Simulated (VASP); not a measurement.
OSZICAR of a VASP run on Yb (fcc):

File OSZICAR:
```
       N       E                     dE             d eps       ncg     rms          rms(c)
DAV:   1     0.214052239858E+02    0.21405E+02   -0.49147E+03   576   0.995E+02
DAV:   2     0.164046962247E+02   -0.50005E+01   -0.49229E+01   640   0.592E+01
DAV:   3     0.163602319115E+02   -0.44464E-01   -0.44464E-01   880   0.679E+00
DAV:   4     0.163601168799E+02   -0.11503E-03   -0.11503E-03   696   0.229E-01
DAV:   5     0.163601168377E+02   -0.42209E-07   -0.42363E-07   832   0.616E-03    0.108E+01
DAV:   6     0.146961332654E+02   -0.16640E+01   -0.17919E+00   560   0.124E+01    0.470E+00
DAV:   7     0.145779180332E+02   -0.11822E+00   -0.15267E-01   560   0.446E+00    0.146E+00
DAV:   8     0.147081984929E+02    0.13028E+00   -0.16816E-01   560   0.409E+00    0.495E-01
DAV:   9     0.146050364193E+02   -0.10316E+00   -0.11298E-01   576   0.250E+00    0.112E-01
DAV:  10     0.145970134160E+02   -0.80230E-02   -0.65071E-02   560   0.132E+00    0.156E-01
DAV:  11     0.145951668590E+02   -0.18466E-02   -0.12077E-01   560   0.298E+00    0.133E-01
DAV:  12     0.145948830440E+02   -0.28382E-03   -0.44186E-04   800   0.190E-01    0.133E-01
DAV:  13     0.145955256014E+02    0.64256E-03   -0.21163E-04   560   0.208E-01    0.166E-01
DAV:  14     0.146204201879E+02    0.24895E-01   -0.25517E-02   560   0.197E+00    0.171E-01
DAV:  15     0.146032892916E+02   -0.17131E-01   -0.42880E-02   560   0.222E+00    0.471E-01
DAV:  16     0.146001285240E+02   -0.31608E-02   -0.33695E-03   568   0.391E-01    0.423E-01
DAV:  17     0.145973678871E+02   -0.27606E-02   -0.41868E-03   600   0.484E-01    0.330E-01
DAV:  18     0.145959847681E+02   -0.13831E-02   -0.14149E-03   576   0.268E-01    0.290E-01
DAV:  19     0.145948607536E+02   -0.11240E-02   -0.15496E-03   576   0.256E-01    0.272E-01
DAV:  20     0.145949200817E+02    0.59328E-04   -0.13865E-05   760   0.335E-02    0.245E-01
DAV:  21     0.145943340731E+02   -0.58601E-03   -0.13736E-03   560   0.301E-01    0.664E-02
DAV:  22     0.145942851502E+02   -0.48923E-04   -0.66366E-05   704   0.652E-02    0.345E-02
DAV:  23     0.145942729535E+02   -0.12197E-04   -0.19299E-05   560   0.419E-02    0.315E-03
DAV:  24     0.145942765682E+02    0.36147E-05   -0.14023E-05   560   0.236E-02    0.198E-02
DAV:  25     0.145942777501E+02    0.11819E-05   -0.19814E-06   576   0.102E-02    0.991E-03
DAV:  26     0.145942782551E+02    0.50504E-06   -0.79128E-07   624   0.610E-03    0.582E-03
DAV:  27     0.145942788064E+02    0.55123E-06   -0.13022E-06   568   0.763E-03    0.374E-03
DAV:  28     0.145942792289E+02    0.42250E-06   -0.23571E-07   592   0.314E-03    0.139E-03
DAV:  29     0.145942790192E+02   -0.20972E-06   -0.89642E-09   280   0.111E-03    0.636E-04
DAV:  30     0.145942791063E+02    0.87193E-07   -0.53823E-08   288   0.165E-03
   1 F= 0.14594279E+02 E0= 0.14594284E+02  d E =-.104562E-04
```

Problem. Which electronic solver shows in the log?

Solution. It is blocked Davidson (ALGO = Normal, or the opening steps of other solvers). The INCAR had ALGO = Normal.

Problem. Can the final energy be trusted as converged?

Solution. Self-consistency was reached. It stopped with EDIFF = 1E-7, NELM = 100 (MS2 meta-GGA, plane waves, VASP's PBE PAW potentials (set 64)). The 4f electrons are frozen in the core of the potential for divalent Yb, so the filled 4f levels are missing from the bands. A filled 4f shell carries no magnetic moment.

The crystal is elemental Yb in the fcc structure. This cell is one point of a volume scan, at 0.94 of the reference volume.
